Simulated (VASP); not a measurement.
# TaAgO3 (Pm-3m) in VASP: notebook

Runs on TaAgO3. Level: PBEsol. Tasks: single point, relaxation of cell and atoms.

All numbers are computed with VASP 6.6.1; they aren't measurements. Logs are shortened: lines on timing, memory, paths and dates and some standing lists are left out, and cuts for length are marked.

### Step 1. The cell of the first run

Symmetry: Pm-3m, No. 221, cubic system. The conventional cell has a = 3.939 Å, b = 3.939 Å, c = 3.939 Å, α = 90.00°, β = 90.00°, γ = 90.00°. Ta (site symmetry m-3m) has 12 O at 2.79 Å and 8 Ag at 3.41 Å within 3.7 Å. Within 2.6 Å of Ag (site symmetry m-3m) lie 6 O at 1.97 Å. O (site symmetry 4/mmm) has 2 Ag at 1.97 Å within 2.6 Å.

### Step 2. Single point, PBEsol

File INCAR:

```
PREC = Accurate
ENCUT = 520
EDIFF = 1E-6
ISMEAR = 1
SIGMA = 0.02
LREAL = False
LASPH = True
NELM = 60
ALGO = Normal
ISIF = 2
LWAVE = False
LCHARG = False
GGA = PS
NBANDS = 28
```

File KPOINTS:

```
regular mesh
0
Gamma
  5 5 5
```

File POSCAR:

```
TaAgO3
1.0
    3.9392345000      0.0000000000      0.0000000000
    0.0000000000      3.9392345000      0.0000000000
    0.0000000000      0.0000000000      3.9392345000
Ta Ag O
1 1 3
Direct
    0.0000000000      0.0000000000      0.0000000000
    0.5000000000      0.5000000000      0.5000000000
    0.5000000000      0.5000000000      0.0000000000
    0.0000000000      0.5000000000      0.5000000000
    0.5000000000      0.0000000000      0.5000000000
```

Potentials or basis: VASP PAW PBE potentials, release 64 (Ta_pv, Ag, O).

On the command line:

```bash
$ cat potpaw_PBE.64/Ta_pv/POTCAR potpaw_PBE.64/Ag/POTCAR potpaw_PBE.64/O/POTCAR > POTCAR
$ mpirun -np 1 vasp_std > vasp.out
```

OUTCAR:

```text
PREC = Accurate
   ENCUT = 520
   EDIFF = 1E-6
   ISMEAR = 1
   LREAL = False
   LASPH = True
   NELM = 60
   ISIF = 2
   GGA = PS

 ion  position               nearest neighbor table
   1  0.000  0.000  0.000-   3 2.79   4 2.79   5 2.79   4 2.79   5 2.79   3 2.79   4 2.79   4 2.79
                             3 2.79   5 2.79   5 2.79   3 2.79   2 3.41   2 3.41   2 3.41   2 3.41
   2  0.500  0.500  0.500-   3 1.97   4 1.97   5 1.97   3 1.97   5 1.97   4 1.97   1 3.41   1 3.41
                             1 3.41   1 3.41   1 3.41   1 3.41   1 3.41   1 3.41
   3  0.500  0.500  0.000-   2 1.97   2 1.97   1 2.79   1 2.79   1 2.79   1 2.79
   4  0.000  0.500  0.500-   2 1.97   2 1.97   1 2.79   1 2.79   1 2.79   1 2.79
   5  0.500  0.000  0.500-   2 1.97   2 1.97   1 2.79   1 2.79   1 2.79   1 2.79

  LATTYP: Found a simple cubic cell.
 ALAT       =     3.9392345000

  Lattice vectors:

 A1 = (   3.9392345000,   0.0000000000,   0.0000000000)
 A2 = (   0.0000000000,   3.9392345000,   0.0000000000)
 A3 = (   0.0000000000,   0.0000000000,   3.9392345000)

Analysis of symmetry for initial positions (statically):
=====================================================================
 Subroutine PRICEL returns:
 Original cell was already a primitive cell.

 Routine SETGRP: Setting up the symmetry group for a
 simple cubic supercell.

 Subroutine GETGRP returns: Found 48 space group operations
 (whereof 48 operations were pure point group operations)
 out of a pool of 48 trial point group operations.

The static configuration has the point symmetry O_h .

Analysis of symmetry for dynamics (positions and initial velocities):
=====================================================================
 Subroutine PRICEL returns:
 Original cell was already a primitive cell.

 Routine SETGRP: Setting up the symmetry group for a
 simple cubic supercell.

 Subroutine GETGRP returns: Found 48 space group operations
 (whereof 48 operations were pure point group operations)
 out of a pool of 48 trial point group operations.

The dynamic configuration has the point symmetry O_h .

 Subroutine INISYM returns: Found 48 space group operations
 (whereof 48 operations are pure point group operations),
 and found     1 'primitive' translations

----------------------------------------------------------------------------------------

                                     Primitive cell

  volume of cell :      61.1273

  direct lattice vectors                    reciprocal lattice vectors
     3.939234500  0.000000000  0.000000000     0.253856428  0.000000000  0.000000000
     0.000000000  3.939234500  0.000000000     0.000000000  0.253856428  0.000000000
     0.000000000  0.000000000  3.939234500     0.000000000  0.000000000  0.253856428

  length of vectors
     3.939234500  3.939234500  3.939234500     0.253856428  0.253856428  0.253856428

  position of ions in fractional coordinates (direct lattice)
     0.000000000  0.000000000  0.000000000
     0.500000000  0.500000000  0.500000000
     0.500000000  0.500000000  0.000000000
     0.000000000  0.500000000  0.500000000
     0.500000000  0.000000000  0.500000000

  ion indices of the primitive-cell ions
   primitive index   ion index
                 1           1
                 2           2
                 3           3
                 4           4
                 5           5

----------------------------------------------------------------------------------------

 KPOINTS: regular mesh

Automatic generation of k-mesh.
 Grid dimensions read from file:
 generate k-points for:    5    5    5

 Generating k-lattice:

  Cartesian coordinates                     Fractional coordinates (reciprocal lattice)
     0.050771286  0.000000000  0.000000000     0.200000000  0.000000000  0.000000000
     0.000000000  0.050771286  0.000000000     0.000000000  0.200000000  0.000000000
     0.000000000  0.000000000  0.050771286     0.000000000  0.000000000  0.200000000

  Length of vectors
     0.050771286  0.050771286  0.050771286

  Shift w.r.t. Gamma in fractional coordinates (k-lattice)
     0.000000000  0.000000000  0.000000000

 Subroutine IBZKPT returns following result:
 ===========================================

 Found     10 irreducible k-points:

 Following reciprocal coordinates:
            Coordinates               Weight
  0.000000  0.000000  0.000000      1.000000
  0.200000  0.000000  0.000000      6.000000
  0.400000  0.000000  0.000000      6.000000
  0.200000  0.200000  0.000000     12.000000
  0.400000  0.200000  0.000000     24.000000
  0.400000  0.400000  0.000000     12.000000
  0.200000  0.200000  0.200000      8.000000
  0.400000  0.200000  0.200000     24.000000
  0.400000  0.400000  0.200000     24.000000
  0.400000  0.400000  0.400000      8.000000
   k-points           NKPTS =     10   k-points in BZ     NKDIM =     10   number of bands    NBANDS=     28
   number of dos      NEDOS =    301   number of ions     NIONS =      5
   total plane-waves  NPLWV =  27000
   dimension x,y,z NGX =    30 NGY =   30 NGZ =   30
   dimension x,y,z NGXF=    60 NGYF=   60 NGZF=   60
   ions per type =               1   1   3
   NGX,Y,Z   is equivalent  to a cutoff of  12.66, 12.66, 12.66 a.u.
   NGXF,Y,Z  is equivalent  to a cutoff of  25.32, 25.32, 25.32 a.u.
 SYSTEM =  unknown system
   PREC   = accura    normal or accurate (medium, high low for compatibility)
   ISTART =      0    job   : 0-new  1-cont  2-samecut
   ICHARG =      2    charge: 1-file 2-atom 10-const
   ISPIN  =      1    spin polarized calculation?
   LNONCOLLINEAR =      F non collinear calculations
   LSORBIT =      F    spin-orbit coupling
   LASPH  =      T    aspherical Exc in radial PAW
   ENCUT  =  520.0 eV  38.22 Ry    6.18 a.u.   7.32  7.32  7.32*2*pi/ulx,y,z
   NELM   =     60;   NELMIN=  2; NELMDL= -5     # of ELM steps
   EDIFF  = 0.1E-05   stopping-criterion for ELM
   LREAL  =      F    real-space projection
   EDIFFG = 0.1E-04   stopping-criterion for IOM
   NSW    =      0    number of steps for IOM
   IBRION =     -1    ionic relax: 0-MD 1-quasi-New 2-CG
   NFREE  =      0    steps in history (QN), initial steepest desc. (CG)
   ISIF   =      2    stress and relaxation
   ISYM   =      2    0-nonsym 1-usesym 2-fastsym
   POTIM  = 0.5000    time-step for ionic-motion
   TEBEG  =    0.0;   TEEND  =   0.0 temperature during run
   PSTRESS=    0.0 pullay stress
   NELECT =      40.0000    total number of electrons
   NUPDOWN=      -1.0000    fix difference up-down
   EMIN   =  10.00;   EMAX   =-10.00  energy-range for DOS
   EFERMI =   0.00;   METHOD = LEGACY
   ISMEAR =     1;   SIGMA  =   0.02  broadening in eV -4-tet -1-fermi 0-gaus
   EFERMI_NEDOS =   21; number of points for ismear=-14 and -15
   IALGO  =     38    algorithm
   IMIX   =      4    mixing-type and parameters
     AMIX     =   0.40;   BMIX     =  1.00
     AMIX_MAG =   1.60;   BMIX_MAG =  1.00
  volume/ion in A,a.u.               =      12.23        82.50
  Fermi-wavevector in a.u.,A,eV,Ry     =   1.421291  2.685850 27.484694  2.020068
  Thomas-Fermi vector in A             =   2.542116
   LORBIT       =      0    0 simple, 1 ext, 2 COOP (PROOUT), +10 PAW based schemes
   GGA     = PS    functional components
   LHFCALC =     F    Hartree Fock is set to
   AEXX    =    0.0000 exact exchange contribution
   IVDW    =     0    specifies the selected vdW correction
   LEPSILON=     F    determine dielectric tensor
   LRPA    =     F    only Hartree local field effects (RPA)
 non-spin polarized calculation
 Methfessel and Paxton  Order N= 1 SIGMA  =   0.02
  energy-cutoff  :      520.00
  volume of cell :       61.13
 maximum number of plane-waves:      1671
 NGX is ok and might be reduce to    30
   NGX = 15   NGY = 15   NGZ = 15

 number of electron      40.0000002 magnetization

 Free energy of the ion-electron system (eV)
  ---------------------------------------------------
  ext. energy  EPLUGINS =         0.00000000
  ---------------------------------------------------
  free energy    TOTEN  =       -29.51557109 eV

  energy without entropy =      -29.51435605  energy(sigma->0) =      -29.51516608

 E-fermi :   6.3384     XC(G=0): -12.0333

 val. band max:        6.3157445734   @ k =   0.2000   0.0000   0.0000
 cond. band min:       6.3426186365   @ k =   0.4000   0.4000   0.4000
 fundamental gap:      0.0268740631
 Fermi energy:         6.3384367329

 k-point     1 :       0.0000    0.0000    0.0000
  band No.  band energies     occupation
      1     -30.5655      2.00000
      2     -30.5655      2.00000
      3     -30.5655      2.00000
      4     -13.9079      2.00000
      5     -12.6517      2.00000
      6     -12.6517      2.00000
[... 20 lines left out ...]
     27      14.5745      0.00000
     28      17.3006      0.00000

 k-point     2 :       0.2000    0.0000    0.0000
  band No.  band energies     occupation
      1     -30.5742      2.00000
      2     -30.5648      2.00000
      3     -30.5648      2.00000
      4     -13.7467      2.00000
      5     -12.6369      2.00000
      6     -12.6265      2.00000
[... 20 lines left out ...]
     27      14.5673      0.00000
     28      15.8508      0.00000

 k-point     3 :       0.4000    0.0000    0.0000
  band No.  band energies     occupation
      1     -30.5883      2.00000
      2     -30.5637      2.00000
      3     -30.5637      2.00000
      4     -13.4499      2.00000
      5     -12.6122      2.00000
      6     -12.6040      2.00000
[... 20 lines left out ...]
     27      11.7608      0.00000
     28      16.4622      0.00000

 k-point     4 :       0.2000    0.2000    0.0000
  band No.  band energies     occupation
      1     -30.5737      2.00000
      2     -30.5730      2.00000
      3     -30.5641      2.00000
      4     -13.5914      2.00000
      5     -12.6208      2.00000
      6     -12.6003      2.00000
[... 20 lines left out ...]
     27      14.4169      0.00000
     28      15.1638      0.00000

 k-point     5 :       0.4000    0.2000    0.0000
  band No.  band energies     occupation
      1     -30.5871      2.00000
      2     -30.5719      2.00000
      3     -30.5629      2.00000
      4     -13.3131      2.00000
      5     -12.5943      2.00000
      6     -12.5665      2.00000
[... 20 lines left out ...]
     27      12.1198      0.00000
     28      14.9537      0.00000

 k-point     6 :       0.4000    0.4000    0.0000
  band No.  band energies     occupation
      1     -30.5853      2.00000
      2     -30.5851      2.00000
      3     -30.5617      2.00000
      4     -13.0998      2.00000
      5     -12.5326      2.00000
      6     -12.5074      2.00000
[... 20 lines left out ...]
     27      12.7745      0.00000
     28      13.0030      0.00000

 k-point     7 :       0.2000    0.2000    0.2000
  band No.  band energies     occupation
      1     -30.5731      2.00000
      2     -30.5722      2.00000
      3     -30.5722      2.00000
      4     -13.4377      2.00000
      5     -12.5918      2.00000
      6     -12.5918      2.00000
[... 20 lines left out ...]
     27      13.8853      0.00000
     28      15.2560      0.00000

 k-point     8 :       0.4000    0.2000    0.2000
  band No.  band energies     occupation
      1     -30.5860      2.00000
      2     -30.5713      2.00000
      3     -30.5708      2.00000
      4     -13.1653      2.00000
      5     -12.5779      2.00000
      6     -12.5477      2.00000
[... 20 lines left out ...]
     27      12.4348      0.00000
     28      14.2508      0.00000

 k-point     9 :       0.4000    0.4000    0.2000
  band No.  band energies     occupation
      1     -30.5843      2.00000
      2     -30.5840      2.00000
      3     -30.5697      2.00000
      4     -12.9316      2.00000
      5     -12.5291      2.00000
      6     -12.5093      2.00000
[... 20 lines left out ...]
     27      13.0114      0.00000
     28      13.5726      0.00000

 k-point    10 :       0.4000    0.4000    0.4000
  band No.  band energies     occupation
      1     -30.5827      2.00000
      2     -30.5824      2.00000
      3     -30.5824      2.00000
      4     -12.6436      2.00000
      5     -12.5126      2.00000
      6     -12.5126      2.00000
[... 20 lines left out ...]
     27      13.9275      0.00000
     28      14.6216      0.00000

------------------------ aborting loop because EDIFF is reached ----------------------------------------

  FORCE on cell =-STRESS in cart. coord.  units (eV):
  Direction    XX          YY          ZZ          XY          YZ          ZX
  --------------------------------------------------------------------------------------
  -------------------------------------------------------------------------------------
  Total       -0.1242935     -0.1242935     -0.1242935     -0.0000000     -0.0000000      0.0000000
  in kB       -3.2577918     -3.2577918     -3.2577918     -0.0000000     -0.0000000      0.0000000
  external PRESSURE =      -3.2577918 kB  Pullay stress =       0.0000000 kB

 VOLUME and BASIS-vectors are now :
 -----------------------------------------------------------------------------
  energy-cutoff  :      520.00
  volume of cell :       61.13
      direct lattice vectors                 reciprocal lattice vectors
     3.939234500  0.000000000  0.000000000     0.253856428  0.000000000  0.000000000
     0.000000000  3.939234500  0.000000000     0.000000000  0.253856428  0.000000000
     0.000000000  0.000000000  3.939234500     0.000000000  0.000000000  0.253856428

 POSITION                                       TOTAL-FORCE (eV/Angst)
 -----------------------------------------------------------------------------------
      0.00000      0.00000      0.00000         0.000000      0.000000      0.000000
      1.96962      1.96962      1.96962         0.000000      0.000000      0.000000
      1.96962      1.96962      0.00000         0.000000      0.000000      0.000000
      0.00000      1.96962      1.96962         0.000000      0.000000      0.000000
      1.96962      0.00000      1.96962         0.000000      0.000000      0.000000
 -----------------------------------------------------------------------------------
    total drift:                                0.000000      0.000000     -0.000000

  FREE ENERGIE OF THE ION-ELECTRON SYSTEM (eV)
  ---------------------------------------------------
  free  energy   TOTEN  =       -29.5155710924 eV

  energy  without entropy=      -29.5143560503  energy(sigma->0) =      -29.51516608
```

Run time: 11 s. Hardware: 1 thread of Intel Xeon 6975P-C (Granite Rapids), shared host; peak memory 0.17 GiB.

What came out:

- Free energy: -29.5156 eV
- Pressure: -0.3 GPa
- Band gap on the k mesh: zero (band 20 reaches 6.61 eV, above the bottom of band 21 at 5.06 eV)

Levels at points of the mesh, in eV from the Fermi level:
| k point | band 17 | band 18 | band 19 | band 20 | band 21 | band 22 | band 23 | band 24 |
| --- | --- | --- | --- | --- | --- | --- | --- | --- |
| (0.00, 0.00, 0.00) | -3.57 | -3.22 | -3.22 | -3.22 | -1.28 | -1.28 | -1.08 | 0.02 |

Caveat: the PAW data sets were made with another functional, which shifts forces and pressure a little; spin-orbit coupling is left out, which moves the levels of the heavy elements.

(Part 1 of 2 ends here.)
